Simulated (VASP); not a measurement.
## VASP inputs for BeSiAs₂ (II-IV-V2 ordering on zincblende lattice)

INCAR

```
LWAVE = .FALSE.
PREC = Accurate
LREAL = .FALSE.
NELM = 120
ISMEAR = -1
LCHARG = .FALSE.
EDIFF = 1E-7
GGA = PS
ISIF = 2
IBRION = -1
SIGMA = 0.02
LASPH = .TRUE.
NBANDS = 16
ENCUT = 520
NSW = 0
```

KPOINTS

```
KPOINTS created by Atomic Simulation Environment
0
Gamma
8 8 8
0 0 0
```

KPOINTS_OPT

```
special points
9
Reciprocal
0.0000000000 0.0000000000 0.0000000000 1
0.5000000000 0.0000000000 0.0000000000 1
0.5000000000 0.1875337147 -0.1875337147 1
0.8124662853 0.5000000000 0.1875337147 1
0.5000000000 0.5000000000 0.5000000000 1
0.3437668574 0.0000000000 -0.3437668574 1
0.6562331426 0.3437668574 0.0000000000 1
0.5000000000 0.5000000000 0.0000000000 1
0.6562331426 0.6562331426 0.1875337147 1
```

POSCAR

```
Be Si As
 1.0000000000000000
     1.8862829600625484    1.0890459747599162    6.1555955404261935
    -1.8862829600625484    1.0890459747599162    6.1555955404261935
     0.0000000000000000   -2.1780919495198332    6.1555955404261935
 Be  Si  As
   1   1   2
Cartesian
  1.8862829600625481  1.0890459747599159  6.3099508276767935
 -0.0000000000000000 -0.0000000000000004  9.0862695909372597
  0.0000000000000000 -0.0000000000000004  6.7948958929029359
 -0.0000000000000001 -0.0000000000000007 16.2813558161467107
```

VASP ran with the recommended PBE PAW datasets (16 valence electrons in the cell).

Q: Predict the results.

A: gap between bands v and c -0.04 eV (bands overlap: a metal); least direct gap 0.32 eV; pressure -0.3 GPa; largest force 0.26 eV/Å.

Band v is the last that the valence electrons fill when counted band by band, and c is the next. Levels in eV from the top of v:

| point | v−1 | v | c | c+1 |
| --- | --- | --- | --- | --- |
| Γ | 0.00 | 0.00 | 0.32 | 2.20 |
| L | -3.49 | -1.88 | 0.72 | 3.12 |
| B1 | -3.04 | -2.42 | 1.56 | 2.02 |
| B | -3.04 | -2.42 | 1.56 | 2.02 |
| Z | -0.49 | -0.49 | 0.72 | 2.86 |
| X | -3.31 | -2.40 | 1.37 | 3.11 |
| Q | -3.31 | -2.40 | 1.37 | 3.11 |
| F | -1.59 | -1.26 | -0.04 | 0.51 |

Time and hardware: the PBEsol single point behind this (4 atoms in its input) needed 4.2 min of wall time on one MPI rank of Intel Xeon Platinum 8488C. Command: `mpirun -np 1 vasp_std`. The host was shared, so the time is rough.
